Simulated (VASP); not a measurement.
Method: PBE GGA, VASP's PBE PAW potentials (set 64) (plane waves; VASP 6.6.1).

VASP input:

### INCAR
```
SYSTEM = Yb
PREC = Accurate
ENCUT = 400
EDIFF = 1E-6
NELM = 100
ALGO = Normal
LREAL = .FALSE.
LASPH = .TRUE.
ISMEAR = 0
SIGMA = 0.05
GGA = PE
LMAXMIX = 6
LWAVE = .FALSE.
LCHARG = .FALSE.
ISIF = 2
NELECT = 7.9
```

**POSCAR**
```
Yb
3.8358410
  0.0000000000   0.7001549334   0.7139910127
  0.7298973028   0.0000000000   0.7139910127
  0.7298973028   0.7001549334   0.0000000000
Yb
1
Cart
  0.0000000000   0.0000000000   0.0000000000
```

**KPOINTS**
```
Automatic mesh
0
Gamma
10 10 10
0 0 0
```

POTCAR, in this order: Yb_2 (PBE.64 set). Program: vasp_std.

Problem. What will the output report for the number of irreducible k-points (NKPTS), number of bands (NBANDS), largest plane-wave count, number of space-group operations, FFT grid (NGX, NGY, NGZ)?

Solution. 
```yaml
number of irreducible k-points (NKPTS): 171
number of bands (NBANDS): 8
largest_plane_wave_count: 761
number_of_space_group_operations: 8
FFT grid (NGX, NGY, NGZ): 28 × 28 × 28
```

The crystal is fcc Yb with its cell strained to face-centred orthorhombic, which leaves 8 space-group operations. The cell was not relaxed at this level, and it carries a charge of +0.1. The run is one of a series of settings (ISMEAR = 0, NELECT = 7.9, SIGMA = 0.05 against the base run), some of them coarse on purpose. The 4f electrons are frozen in the core of the lanthanide potential, so the filled 4f levels of divalent Yb are missing from the bands.
